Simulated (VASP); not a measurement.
Mn3Sn2Cl: relaxation of cell and atoms with PBEsol

Crystal: Mn3Sn2Cl.

```
Mn Sn Cl
1.0
     6.16517    0.00000    0.00000
    -3.08259    5.33920    0.00000
     0.00000    0.00000    3.50538
Mn Sn Cl
3 2 1
Direct
  0.50000 0.00000 0.50000
  0.50000 0.50000 0.50000
  0.00000 0.50000 0.50000
  0.33333 0.66667 0.00000
  0.66667 0.33333 0.00000
  0.00000 0.00000 0.00000
```

The cell was built by a generator and needn't be a form met in nature.

| Property | Result |
| --- | --- |
| Program | VASP 6.6.1 |
| Task | relaxation of cell and atoms |
| Functional | PBEsol |
| Potentials or basis | VASP PAW PBE potentials, release 64 (Mn_pv, Sn_d, Cl) |
| Cutoff | 600 eV |
| k mesh | 4 × 4 × 6 |
| Occupations | gaussian, width 0.05 eV |
| Spin | collinear spin, ferromagnetic start |
| Starting moments | [4.0, 4.0, 4.0, 0.0, 0.0, 0.0] μB |
| Further INCAR settings | ALGO = Normal; EDIFF = 1e-06; IBRION = 2; EDIFFG = -0.01; NSW = 40; ISIF = 3 |

```yaml
Relaxed_volume: 19.45 Å³/atom
Relaxed_cell: a = 5.531 Å, b = 5.531 Å, c = 4.406 Å, α = 90.00°, β = 90.00°, γ = 120.00°
Space_group_after_relaxing_to_0.05_Å: P6/mmm (No. 191)
Energy_gained_by_relaxing: 251.7 meV/atom
Ionic_steps: 15
Pressure_after_relaxing: 0.0 GPa
Band_gap_on_the_k_mesh: none (metal or under the smearing width)
Net_moment: -10.25 μB per cell
Site_moments: Mn -3.23; Sn +0.12; Cl -0.09 μB
Valence_electrons_inside_the_program's_atomic_spheres: Mn 11.59; Sn 12.42; Cl 5.02
```

Stress tensor (GPa, compression positive):
```
-0.07  0.00  0.00
 0.00 -0.07  0.00
 0.00  0.00  0.03
```

Step by step:
```
step  energy change (eV)  largest force (eV/Å)  pressure (GPa)  volume (Å³)
   1              0.0000                0.0000           12.74       115.39
   2             -0.6890                0.0000           -4.48       142.60
   3             -0.8039                0.0000           -0.88       133.78
   4             -0.8042                0.0000           -1.23       134.43
   5             -0.9049                0.0000           -1.36       132.63
   6             -1.1439                0.0000           -2.82       126.72
   7             -1.4299                0.0000            1.78       112.94
   8             -1.4719                0.0000           -1.28       119.63
   9             -1.5097                0.0000           -0.33       117.16
  10             -1.5098                0.0000           -0.15       116.77
  11             -1.5092                0.0000            0.44       116.06
  12             -1.5101                0.0000            0.06       116.50
  13             -1.5101                0.0000            0.12       116.48
  14             -1.5101                0.0000            0.10       116.49
  15             -1.5102                0.0000           -0.03       116.73
```

Final structure:
```cif
data_structure
_symmetry_space_group_name_H-M 'P 1'
_symmetry_Int_Tables_number 1
_cell_length_a 5.5309
_cell_length_b 5.5309
_cell_length_c 4.4061
_cell_angle_alpha 90.000
_cell_angle_beta 90.000
_cell_angle_gamma 120.000
_cell_volume 116.73
loop_
_atom_site_label
_atom_site_type_symbol
_atom_site_fract_x
_atom_site_fract_y
_atom_site_fract_z
_atom_site_occupancy
Mn1 Mn 0.50000 0.00000 0.50000 1
Mn2 Mn 0.50000 0.50000 0.50000 1
Mn3 Mn 0.00000 0.50000 0.50000 1
Sn1 Sn 0.33333 0.66667 0.00000 1
Sn2 Sn 0.66667 0.33333 0.00000 1
Cl1 Cl 0.00000 0.00000 0.00000 1
```

Levels at points of the mesh, in eV from the Fermi level:
Spin up:
| k point | band 29 | band 30 | band 31 | band 32 | band 33 | band 34 | band 35 | band 36 |
| --- | --- | --- | --- | --- | --- | --- | --- | --- |
| (0.00, 0.00, 0.00) | -1.95 | -0.84 | -0.33 | -0.33 | -0.16 | 0.41 | 0.41 | 1.81 |
| (0.50, 0.00, 0.00) | -1.43 | -1.10 | -0.44 | -0.05 | 0.06 | 0.67 | 0.97 | 0.98 |
| (0.00, 0.00, 0.50) | -1.63 | -0.66 | -0.66 | -0.34 | 0.35 | 0.35 | 0.77 | 0.78 |
| (0.50, 0.00, 0.50) | -0.40 | -0.29 | 0.06 | 0.06 | 0.27 | 0.44 | 0.46 | 0.51 |
Spin down:
```
           k point  band 38  band 39  band 40  band 41  band 42  band 43  band 44  band 45  band 46  band 47
(0.00, 0.00, 0.00)    -1.32    -1.32    -1.10    -0.10     0.79     0.79     1.94     2.22     2.22     4.88
(0.50, 0.00, 0.00)    -1.47    -1.37    -1.20    -0.88     0.48     0.93     2.40     2.60     3.00     3.10
(0.00, 0.00, 0.50)    -1.56    -1.41    -1.41    -1.20    -1.20    -0.10     0.21     1.75     1.75     3.91
(0.50, 0.00, 0.50)    -1.61    -1.58    -1.48    -1.37    -1.19    -0.36     1.83     1.95     2.30     4.42
```

Wall time 44 min on 1 thread of Intel(R) Xeon(R) Platinum 8488C (Sapphire Rapids) (shared host), peak memory 0.42 GiB.

Caveat: the PAW data sets were made with another functional, which shifts forces and pressure a little; semilocal functionals often make such compounds metallic where correlation or magnetic order opens a gap, which also shifts bond lengths; only a ferromagnetic start was run, and an antiferromagnetic order may lie lower in energy. With open d or f shells a metallic result of PBEsol can be an artefact of self-interaction; +U or a hybrid may open a gap.
